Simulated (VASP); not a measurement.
Input:

```yaml
crystal:
  lattice:
    - [0.00000, 2.97898, 2.97898]
    - [2.97898, 0.00000, 2.97898]
    - [2.97898, 2.97898, 0.00000]
  atoms:
    - { symbol: Li, position: [0.25000, 0.25000, 0.25000] }
    - { symbol: Li, position: [0.75000, 0.75000, 0.75000] }
    - { symbol: Se, position: [0.00000, 0.00000, 0.00000] }
```

These are PBEsol GGA, VASP's PBE PAW potentials (set 64) (plane waves; VASP 6.6.1) values and carry that method's errors. Run with 600 eV cut-off, 6×6×6 Γ-centred mesh, Gaussian smearing of 0.050 eV, potentials Li_sv Se.

Each row applies one change to this cell, which was relaxed at other settings and keeps the small stress of the first row; at a fixed cut-off the stress holds a Pulay part, so it need not integrate to ΔE exactly. Stress is in GPa, positive when the cell is compressed; gaps are those on the k-mesh, and 0.00 means metallic.

```tsv
change	ΔE (meV/atom)	σxx	σyy	σzz	largest shear component, with its sign (GPa)	largest force (eV/Å)	gap (eV)
none	0.0	-0.22	-0.22	-0.22	0.00	0.000	2.81
uniaxial strain of +1.5 % along x	1.0	-1.22	-0.48	-0.48	0.00	0.000	2.79
shear strain γ_xz = +0.5 %	0.0	-0.22	-0.22	-0.22	-0.16	0.007	2.81
uniaxial strain of -0.5 % along z	0.0	-0.13	-0.13	0.12	0.00	0.000	2.78
shear strain γ_xy = +2.0 %	0.7	-0.21	-0.21	-0.21	-0.63	0.027	2.78
isotropic strain of +3.0 %	?	?	?	?	?	?	?
```

Task: Some entries are withheld; supply them.

Result: 
- isotropic strain of +3.0 %, ΔE (meV/atom): 15.2
- isotropic strain of +3.0 %, σxx: -2.80
- isotropic strain of +3.0 %, σyy: -2.80
- isotropic strain of +3.0 %, σzz: -2.80
- isotropic strain of +3.0 %, largest shear component, with its sign (GPa): 0.00
- isotropic strain of +3.0 %, largest force (eV/Å): 0.000
- isotropic strain of +3.0 %, gap (eV): 2.88

Failed runs are left out, and for metals the shear rows, which the mesh's noise covers.

The compound is Li2Se in the antifluorite structure.
